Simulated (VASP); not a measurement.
A convergence study with VASP on Mo (bcc): one setting is varied, all else stays as given below, so the limit is that of these other settings.

```xyz
1
Lattice="-1.5750 1.5750 1.5750 1.5750 -1.5750 1.5750 1.5750 1.5750 -1.5750" Properties=species:S:1:pos:R:3 pbc="T T T"
Mo     0.0000     0.0000     0.0000
```

Level of theory: PBEsol GGA, VASP's PBE PAW potentials (set 64) (plane waves; VASP). The tightest run used: 550 eV cut-off, 26×26×26 Γ-centred mesh, tetrahedra with Blöchl corrections, potentials Mo_sv.

**Question.** The settings run are 3×3×3 mesh; 4×4×4 mesh; 5×5×5 mesh; 6×6×6 mesh; 7×7×7 mesh; 8×8×8 mesh; 9×9×9 mesh; 10×10×10 mesh; 11×11×11 mesh; 12×12×12 mesh; 13×13×13 mesh; 14×14×14 mesh; 15×15×15 mesh; 16×16×16 mesh; 17×17×17 mesh; 18×18×18 mesh; 19×19×19 mesh; 20×20×20 mesh; 21×21×21 mesh; 22×22×22 mesh; 23×23×23 mesh; 24×24×24 mesh; 25×25×25 mesh; 26×26×26 mesh. From which on does the stress (every component) stay within 0.2 GPa of the tightest run?

**Answer.** From 16×16×16 mesh on: it is off by 0.16 there and by no more than 0.2 in any finer run, while 15×15×15 mesh is off by 0.25.
```csv
setting,E (eV/atom),pressure (GPa),irreducible k-points,difference judged (GPa)
3×3×3 mesh,-11.2787,7.63,4,12.31
4×4×4 mesh,-11.6407,-1.14,8,3.53
5×5×5 mesh,-11.7573,-3.15,10,1.52
6×6×6 mesh,-11.7696,-3.81,16,0.87
7×7×7 mesh,-11.7414,-3.20,20,1.47
8×8×8 mesh,-11.7651,-3.59,29,1.08
9×9×9 mesh,-11.7703,-3.97,35,0.70
10×10×10 mesh,-11.7635,-4.04,47,0.63
11×11×11 mesh,-11.7695,-4.06,56,0.61
12×12×12 mesh,-11.7746,-4.32,72,0.35
13×13×13 mesh,-11.7730,-4.38,84,0.29
14×14×14 mesh,-11.7706,-4.30,104,0.37
15×15×15 mesh,-11.7729,-4.42,120,0.25
16×16×16 mesh,-11.7742,-4.51,145,0.16
17×17×17 mesh,-11.7738,-4.50,165,0.17
18×18×18 mesh,-11.7737,-4.54,195,0.14
19×19×19 mesh,-11.7738,-4.56,220,0.11
20×20×20 mesh,-11.7741,-4.61,256,0.06
21×21×21 mesh,-11.7741,-4.60,286,0.08
22×22×22 mesh,-11.7742,-4.62,328,0.05
23×23×23 mesh,-11.7742,-4.64,364,0.03
24×24×24 mesh,-11.7740,-4.65,413,0.02
25×25×25 mesh,-11.7743,-4.65,455,0.02
26×26×26 mesh,-11.7744,-4.67,511,0.00
```

Left out are rungs that failed or repeat a setting and relaxations that didn't move; long series are thinned to 24 rows.

The compound is Mo in the bcc structure. The cell was not relaxed at this level.
